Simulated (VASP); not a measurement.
Method: PBE GGA with spin-orbit coupling, VASP's PBE PAW potentials (set 64) (plane waves; VASP).

VASP ran on this input.

KPOINTS:
```
Automatic
0
gamma
4 4 6
0 0 0
```

**INCAR**
```
SYSTEM = ZnF2
PREC = Accurate
ENCUT = 520
EDIFF = 1E-6
NELM = 100
ALGO = Normal
LREAL = .FALSE.
LASPH = .TRUE.
ISMEAR = 0
SIGMA = 0.05
GGA = PE
LMAXMIX = 4
LWAVE = .FALSE.
LCHARG = .FALSE.
LSORBIT = .TRUE.
MAGMOM = 0 0 0 0 0 0 0 0 0 0 0 0 0 0 0 0 0 0
GGA_COMPAT = .FALSE.
```

**KPOINTS_OPT**
```
k-points along high-symmetry lines
5
Line-mode
Reciprocal
  0.000000   0.000000   0.000000 ! GAMMA
  0.000000   0.500000   0.000000 ! X

  0.000000   0.500000   0.000000 ! X
  0.500000   0.500000   0.000000 ! M

  0.500000   0.500000   0.000000 ! M
  0.000000   0.000000   0.000000 ! GAMMA

  0.000000   0.000000   0.000000 ! GAMMA
  0.000000   0.000000   0.500000 ! Z

  0.000000   0.000000   0.500000 ! Z
  0.000000   0.500000   0.500000 ! R

  0.000000   0.500000   0.500000 ! R
  0.500000   0.500000   0.500000 ! A

  0.500000   0.500000   0.500000 ! A
  0.000000   0.000000   0.500000 ! Z

  0.000000   0.500000   0.000000 ! X
  0.000000   0.500000   0.500000 ! R

  0.500000   0.500000   0.000000 ! M
  0.500000   0.500000   0.500000 ! A
```

**POSCAR**
```
ZnF2
1
    4.8012804496    -0.0000000000     0.0000000000
   -0.0000000000     4.8012804496     0.0000000000
    0.0000000000     0.0000000000     3.1872340784
Zn F
2 4
Direct
  0.0000000000   0.0000000000   0.0000000000
  0.5000000000   0.5000000000   0.5000000000
  0.3041650265   0.3041650265   0.0000000000
  0.8041650265   0.1958349735   0.5000000000
  0.1958349735   0.8041650265   0.5000000000
  0.6958349735   0.6958349735   0.0000000000
```

POTCAR, in this order: Zn F (PBE.64 set). Program: vasp_ncl.

Output

### OUTCAR
```
 ion  position               nearest neighbor table
   1  0.000  0.000  0.000-   3 2.07   6 2.07   5 2.08   4 2.08   4 2.08   5 2.08
   2  0.500  0.500  0.500-   4 2.07   5 2.07   3 2.08   6 2.08   3 2.08   6 2.08
   3  0.304  0.304  0.000-   1 2.07   2 2.08   2 2.08
   4  0.804  0.196  0.500-   2 2.07   1 2.08   1 2.08
   5  0.196  0.804  0.500-   2 2.07   1 2.08   1 2.08
   6  0.696  0.696  0.000-   1 2.07   2 2.08   2 2.08
  LATTYP: Found a simple tetragonal cell.
 ALAT       =     4.8012804496
 C/A-ratio  =     0.6638300162
 Subroutine PRICEL returns:
 Original cell was already a primitive cell.
 Subroutine GETGRP returns: Found 16 space group operations
The static configuration has the point symmetry D_2h.
 The point group associated with its full space group is D_4h.
The dynamic configuration has the point symmetry D_2h.
The overall configuration has the point symmetry D_2h.
 Subroutine INISYM returns: Found 16 space group operations
 Subroutine IBZKPT returns following result:
 Found     24 irreducible k-points:

 Following reciprocal coordinates:
            Coordinates               Weight
  0.000000  0.000000  0.000000      1.000000
  0.250000  0.000000  0.000000      4.000000
  0.500000  0.000000  0.000000      2.000000
  0.250000  0.250000  0.000000      4.000000
  0.500000  0.250000  0.000000      4.000000
  0.500000  0.500000  0.000000      1.000000
  0.000000  0.000000  0.166667      2.000000
  0.250000  0.000000  0.166667      8.000000
  0.500000  0.000000  0.166667      4.000000
  0.250000  0.250000  0.166667      8.000000
  0.500000  0.250000  0.166667      8.000000
  0.500000  0.500000  0.166667      2.000000
  0.000000  0.000000  0.333333      2.000000
  0.250000  0.000000  0.333333      8.000000
  0.500000  0.000000  0.333333      4.000000
  0.250000  0.250000  0.333333      8.000000
  0.500000  0.250000  0.333333      8.000000
  0.500000  0.500000  0.333333      2.000000
  0.000000  0.000000  0.500000      1.000000
  0.250000  0.000000  0.500000      4.000000
  0.500000  0.000000  0.500000      2.000000
  0.250000  0.250000  0.500000      4.000000
  0.500000  0.250000  0.500000      4.000000
  0.500000  0.500000  0.500000      1.000000
   k-points           NKPTS =     24   k-points in BZ     NKDIM =     24   number of bands    NBANDS=     62
   number of dos      NEDOS =    301   number of ions     NIONS =      6
   total plane-waves  NPLWV =  31104
   dimension x,y,z NGX =    36 NGY =   36 NGZ =   24
   dimension x,y,z NGXF=    72 NGYF=   72 NGZF=   48
   ions per type =               2   4
   PREC   = accura    normal or accurate (medium, high low for compatibility)
   ISTART =      0    job   : 0-new  1-cont  2-samecut
   ICHARG =      2    charge: 1-file 2-atom 10-const
   ISPIN  =      1    spin polarized calculation?
   LNONCOLLINEAR =      T non collinear calculations
   LSORBIT =      T    spin-orbit coupling
   INIWAV =      1    electr: 0-lowe 1-rand  2-diag
   ENCUT  =  520.0 eV  38.22 Ry    6.18 a.u.   8.93  8.93  5.93*2*pi/ulx,y,z
   NELM   =    100;   NELMIN=  2; NELMDL= -5     # of ELM steps
   EDIFF  = 0.1E-05   stopping-criterion for ELM
   LREAL  =      F    real-space projection
   NLSPLINE    = F    spline interpolate recip. space projectors
   LMAXMIX     =    4 max onsite mixed and CHGCAR
   VOSKOWN=      0    Vosko Wilk Nusair interpolation
   EDIFFG = 0.1E-04   stopping-criterion for IOM
   NSW    =      0    number of steps for IOM
   NBLOCK =      1;   KBLOCK =      1    inner block; outer block
   IBRION =     -1    ionic relax: 0-MD 1-quasi-New 2-CG
   NFREE  =      0    steps in history (QN), initial steepest desc. (CG)
   ISIF   =      2    stress and relaxation
   ISYM   =      2    0-nonsym 1-usesym 2-fastsym
   TEIN   =    0.0    initial temperature
...
```

OSZICAR:
```
       N       E                     dE             d eps       ncg     rms          rms(c)
DAV:   1     0.743254817564E+03    0.74325E+03   -0.25577E+04  2992   0.226E+03
DAV:   2     0.935254052370E+02   -0.64973E+03   -0.62001E+03  3232   0.614E+02
DAV:   3    -0.203352517482E+02   -0.11386E+03   -0.11219E+03  3144   0.245E+02
DAV:   4    -0.260719572376E+02   -0.57367E+01   -0.57006E+01  3466   0.608E+01
DAV:   5    -0.261352124628E+02   -0.63255E-01   -0.63203E-01  3272   0.665E+00    0.137E+01
DAV:   6    -0.231308374867E+02    0.30044E+01   -0.85455E+00  4354   0.493E+01    0.797E+00
DAV:   7    -0.232966290773E+02   -0.16579E+00   -0.28380E+00  3162   0.119E+01    0.539E+00
DAV:   8    -0.233819267147E+02   -0.85298E-01   -0.13342E+00  4400   0.291E+01    0.301E+00
DAV:   9    -0.232640150962E+02    0.11791E+00   -0.27720E-01  4638   0.165E+01    0.115E+00
DAV:  10    -0.232526159467E+02    0.11399E-01   -0.25598E-01  4672   0.113E+01    0.461E-01
DAV:  11    -0.232543789537E+02   -0.17630E-02   -0.48436E-02  3588   0.266E+00    0.292E-01
DAV:  12    -0.232538179787E+02    0.56097E-03   -0.54049E-03  3304   0.559E-01    0.120E-01
DAV:  13    -0.232538479151E+02   -0.29936E-04   -0.18768E-04  3712   0.437E-01    0.955E-02
DAV:  14    -0.232537076989E+02    0.14022E-03   -0.88397E-04  4816   0.725E-01    0.112E-02
DAV:  15    -0.232537323353E+02   -0.24636E-04   -0.26897E-04  3268   0.186E-01    0.171E-02
DAV:  16    -0.232537299994E+02    0.23359E-05   -0.68363E-06  3618   0.302E-02    0.116E-02
DAV:  17    -0.232537288951E+02    0.11043E-05   -0.92238E-06  3204   0.377E-02    0.577E-03
DAV:  18    -0.232537284224E+02    0.47267E-06   -0.77812E-07  1996   0.334E-02
   1 F= -.23253728E+02 E0= -.23253728E+02  d E =-.813927E-12  mag=     0.0000    -0.0000    -0.0000
       N       E                     dE             ncg
       N       E                     dE             ncg
```

**OUTCAR**
```
------------------------ aborting loop because EDIFF is reached ----------------------------------------
  FORCE on cell =-STRESS in cart. coord.  units (eV):
  Direction    XX          YY          ZZ          XY          YZ          ZX
  --------------------------------------------------------------------------------------
  Total        0.0016040      0.0016040     -0.0436350      0.0000000      0.0000000      0.0000000
  in kB        0.0349767      0.0349767     -0.9515198      0.0000000      0.0000000      0.0000000
  external PRESSURE =      -0.2938555 kB  Pullay stress =       0.0000000 kB
  volume of cell :       73.47
      direct lattice vectors                 reciprocal lattice vectors
     4.801280450  0.000000000  0.000000000     0.208277773  0.000000000  0.000000000
     0.000000000  4.801280450  0.000000000     0.000000000  0.208277773  0.000000000
     0.000000000  0.000000000  3.187234078     0.000000000  0.000000000  0.313751665
 POSITION                                       TOTAL-FORCE (eV/Angst)
 -----------------------------------------------------------------------------------
      0.00000      0.00000      0.00000         0.000000      0.000000      0.000000
      2.40064      2.40064      1.59362         0.000000      0.000000      0.000000
      1.46038      1.46038      0.00000         0.003227      0.003227      0.000000
      3.86102      0.94026      1.59362         0.003227     -0.003227     -0.000000
      0.94026      3.86102      1.59362        -0.003227      0.003227      0.000000
      3.34090      3.34090      0.00000        -0.003227     -0.003227      0.000000
 -----------------------------------------------------------------------------------
    total drift:                                0.000000      0.000000      0.000000
  FREE ENERGIE OF THE ION-ELECTRON SYSTEM (eV)
  ---------------------------------------------------
  free  energy   TOTEN  =       -23.2537284224 eV

  energy  without entropy=      -23.2537284224  energy(sigma->0) =      -23.25372842

 Ion:    1  E_soc:     -0.0062844

 Ion:    2  E_soc:     -0.0062844

 Ion:    3  E_soc:     -0.0004364

 Ion:    4  E_soc:     -0.0004364

 Ion:    5  E_soc:     -0.0004364

 Ion:    6  E_soc:     -0.0004364
```
(Selected blocks of OUTCAR.)

### OUTCAR
```
 val. band max:       -1.7380496366   @ k =   0.0000   0.0000   0.0000

 cond. band min:       1.6867196774   @ k =   0.0000   0.0000   0.0000


 Fermi energy:        -1.5135453615

 k-point     1 :       0.0000    0.0000    0.0000
  band No.  band energies     occupation
      1     -23.1150      1.00000
      2     -23.1150      1.00000
      3     -22.4422      1.00000
      4     -22.4422      1.00000
      5     -22.4399      1.00000
      6     -22.4399      1.00000
      7     -22.4159      1.00000
      8     -22.4159      1.00000
      9      -7.4267      1.00000
     10      -7.4267      1.00000
     11      -6.6820      1.00000
     12      -6.6820      1.00000
     13      -6.0150      1.00000
     14      -6.0150      1.00000
     15      -5.9757      1.00000
     16      -5.9757      1.00000
     17      -5.8397      1.00000
     18      -5.8397      1.00000
     19      -4.7769      1.00000
     20      -4.7769      1.00000
     21      -4.7019      1.00000
     22      -4.7019      1.00000
     23      -4.6939      1.00000
     24      -4.6939      1.00000
     25      -4.6721      1.00000
     26      -4.6721      1.00000
     27      -4.6443      1.00000
     28      -4.6443      1.00000
     29      -4.5576      1.00000
     30      -4.5576      1.00000
     31      -4.5552      1.00000
     32      -4.5552      1.00000
     33      -4.4231      1.00000
     34      -4.4231      1.00000
     35      -4.1479      1.00000
     36      -4.1479      1.00000
     37      -3.4783      1.00000
     38      -3.4783      1.00000
     39      -3.2051      1.00000
     40      -3.2051      1.00000
     41      -2.9773      1.00000
     42      -2.9773      1.00000
     43      -2.9388      1.00000
     44      -2.9388      1.00000
     45      -2.6217      1.00000
     46      -2.6217      1.00000
     47      -2.0110      1.00000
     48      -2.0110      1.00000
     49      -1.9700      1.00000
     50      -1.9700      1.00000
     51      -1.7380      1.00000
...
```

The compound is ZnF2 in the rutile structure. It was relaxed first, which changed the volume by +6 %.
